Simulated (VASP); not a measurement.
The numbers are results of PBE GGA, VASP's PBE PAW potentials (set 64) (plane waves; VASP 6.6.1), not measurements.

Input for VASP

**INCAR**
```
ALGO = Normal
EDIFF = 1E-6
EDIFFG = -0.02
ENCUT = 500
GGA = PE
IBRION = 2
ISIF = 3
ISMEAR = 1
LASPH = .True.
LCHARG = .False.
LMAXMIX = 4
LREAL = .False.
LWAVE = .False.
NELM = 100
NSW = 40
PREC = Accurate
PSTRESS = 100
SIGMA = 0.1
SYSTEM = Sb
```

KPOINTS:
```
Automatic mesh
0
Gamma
11 11 11
0 0 0
```

### POSCAR
```
Sb
1.0
  3.6268958909  -2.1050858524  -0.0790875913
  3.6268958909   2.1050858524  -0.0790875913
  2.4805524759   0.0000000000   3.3821389419
Sb
2
Cartesian
  2.4296477754  -0.0000000000   0.8046866040
  7.3046964823  -0.0000000000   2.4192771553
```

POTCAR, in this order: Sb (PBE.64 set). Program: vasp_std.

The resulting files:

### OSZICAR
```
       N       E                     dE             d eps       ncg     rms          rms(c)
DAV:   1     0.379653359362E+02    0.37965E+02   -0.36751E+03  2628   0.859E+02
DAV:   2    -0.640263032168E+01   -0.44368E+02   -0.43077E+02  3667   0.126E+02
DAV:   3    -0.795202416633E+01   -0.15494E+01   -0.15092E+01  3194   0.283E+01
DAV:   4    -0.796733930951E+01   -0.15315E-01   -0.15214E-01  3376   0.299E+00
DAV:   5    -0.796744001428E+01   -0.10070E-03   -0.10070E-03  3225   0.244E-01    0.346E+00
DAV:   6    -0.796853892748E+01   -0.10989E-02   -0.11920E-03  3202   0.334E-01    0.210E+00
DAV:   7    -0.796996711672E+01   -0.14282E-02   -0.28378E-03  2775   0.518E-01    0.864E-02
DAV:   8    -0.797005827339E+01   -0.91157E-04   -0.10983E-04  3167   0.828E-02    0.117E-02
DAV:   9    -0.797006590441E+01   -0.76310E-05   -0.88880E-06  2922   0.234E-02    0.268E-03
DAV:  10    -0.797006774432E+01   -0.18399E-05   -0.13818E-06  2417   0.819E-03    0.715E-04
DAV:  11    -0.797006775401E+01   -0.96932E-08   -0.30729E-08  1445   0.143E-03
   1 F= -.46951041E+01 E0= -.46950769E+01  d E =-.469510E+01
       N       E                     dE             d eps       ncg     rms          rms(c)
DAV:   1    -0.797608538202E+01   -0.60176E-02   -0.16354E-03  2824   0.231E-01    0.325E-02
DAV:   2    -0.797605998167E+01    0.25400E-04   -0.30492E-05  2892   0.452E-02    0.185E-02
DAV:   3    -0.797604315762E+01    0.16824E-04   -0.25616E-05  2736   0.280E-02    0.570E-03
DAV:   4    -0.797604320174E+01   -0.44122E-07   -0.22586E-07  1413   0.455E-03
   2 F= -.46951189E+01 E0= -.46950990E+01  d E =-.147793E-04
```

### OUTCAR
```
------------------------ aborting loop because EDIFF is reached ----------------------------------------
  FORCE on cell =-STRESS in cart. coord.  units (eV):
  Direction    XX          YY          ZZ          XY          YZ          ZX
  --------------------------------------------------------------------------------------
  Total        3.2659987      3.2411492      3.2438811      0.0000000      0.0000000      0.0082237
  in kB       99.5450811     98.7876865     98.8709520      0.0000000      0.0000000      0.2506513
  external PRESSURE =      -0.9320935 kB  Pullay stress =     100.0000000 kB
  volume of cell :       52.57
      direct lattice vectors                 reciprocal lattice vectors
     3.630565716 -2.105855334 -0.078340658     0.135572486 -0.237433214 -0.099503614
     3.630565716  2.105855334 -0.078340658     0.135572486  0.237433214 -0.099503614
     2.483802806 -0.000000000  3.384151676     0.006276810  0.000000000  0.290888157
 POSITION                                       TOTAL-FORCE (eV/Angst)
 -----------------------------------------------------------------------------------
      2.43182     -0.00000      0.80541        -0.011409      0.000000     -0.003779
      7.31311     -0.00000      2.42206         0.011409     -0.000000      0.003779
 -----------------------------------------------------------------------------------
    total drift:                               -0.000000     -0.000000     -0.000000
  FREE ENERGIE OF THE ION-ELECTRON SYSTEM (eV)
  ---------------------------------------------------
  free  energy   TOTEN  =        -7.9760432017 eV

  energy  without entropy=       -7.9759833437  energy(sigma->0) =       -7.97602325
  enthalpy is  TOTEN    =        -4.6951189091 eV   P V=        3.2809242926

 reached required accuracy - stopping structural energy minimisation
```
(Selected blocks of OUTCAR.)

CONTCAR:
```
Sb
   1.00000000000000
     3.6305657163297989   -2.1058553343048256   -0.0783406580262119
     3.6305657163297989    2.1058553343048256   -0.0783406580262119
     2.4838028060112074   -0.0000000000000000    3.3841516755476100
  Sb
     2
Direct
     0.2495473172041593    0.2495473172041593    0.2495473191041577
     0.7504526827958407    0.7504526827958407    0.7504526808958423
```

The material is antimony, set up in the A7 structure. At this pressure the cell is almost simple cubic: the internal coordinate is close to 0.25 and the rhombohedral angle close to 60°. Real antimony at 10 GPa has an incommensurate host–guest structure instead, so this cell is a hypothetical phase there. This run relaxes it under an external pressure of 10 GPa. Symmetry was kept, so distortions that lower it aren't found.
